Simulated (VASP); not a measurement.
Input:

```
CELL_PARAMETERS angstrom
      1.54558    -2.67701     0.00000
      1.54558     2.67701     0.00000
      0.00000     0.00000     5.07586
ATOMIC_POSITIONS crystal
  Si 0.66667 0.33333 0.49958
  Si 0.33333 0.66667 0.99958
  C  0.66667 0.33333 0.87542
  C  0.33333 0.66667 0.37542
```

These are PBE GGA, VASP's PBE PAW potentials (set 64) (plane waves; VASP) values and carry that method's errors. Numerical set-up: 600 eV cut-off, 12×12×6 Γ-centred mesh, Gaussian smearing of 0.050 eV, potentials Si C.

Each row applies one change to this cell, which was relaxed at other settings and keeps the small stress of the first row; at a fixed cut-off the stress holds a Pulay part, so it need not integrate to ΔE exactly. Stress is in GPa, positive when the cell is compressed; gaps are those on the k-mesh, and 0.00 means metallic.

| change | ΔE (meV/atom) | σxx | σyy | σzz | largest shear component, with its sign (GPa) | gap (eV) |
|---|---|---|---|---|---|---|
| none | 0.0 | -0.04 | -0.04 | -0.34 | 0.00 | 2.30 |
| shear strain γ_yz = +0.5 % with the ions relaxed | 0.1 | -0.05 | -0.05 | -0.32 | -0.76 | 2.30 |
| shear strain γ_yz = -0.5 % with the ions relaxed | 0.1 | -0.05 | -0.05 | -0.32 | 0.76 | 2.30 |
| shear strain γ_yz = +1.0 % with the ions relaxed | 0.5 | -0.04 | -0.06 | -0.31 | -1.52 | 2.29 |
| shear strain γ_yz = -1.0 % with the ions relaxed | 0.5 | -0.04 | -0.06 | -0.31 | 1.52 | 2.29 |
| shear strain γ_yz = +1.5 % with the ions relaxed | 1.1 | -0.03 | -0.08 | -0.29 | -2.27 | 2.28 |
| shear strain γ_yz = -1.5 % with the ions relaxed | 1.1 | -0.03 | -0.08 | -0.29 | 2.27 | 2.28 |
| shear strain γ_yz = +2.0 % with the ions relaxed | 2.0 | -0.02 | -0.10 | -0.27 | -3.03 | 2.26 |
| shear strain γ_yz = -2.0 % with the ions relaxed | 2.0 | -0.02 | -0.10 | -0.27 | 3.03 | 2.26 |
| shear strain γ_yz = +2.5 % with the ions relaxed | 3.1 | 0.00 | -0.13 | -0.25 | -3.78 | 2.25 |
| shear strain γ_yz = -2.5 % with the ions relaxed | 3.1 | 0.00 | -0.13 | -0.25 | 3.78 | 2.25 |
| shear strain γ_yz = +3.0 % with the ions relaxed | 4.5 | 0.01 | -0.14 | -0.23 | -4.54 | 2.23 |
| shear strain γ_yz = -3.0 % with the ions relaxed | 4.5 | 0.01 | -0.14 | -0.23 | 4.54 | 2.23 |

Failed runs are left out, and for metals the shear rows, which the mesh's noise covers.

The compound is SiC in the wurtzite structure, the rare 2H polytype.
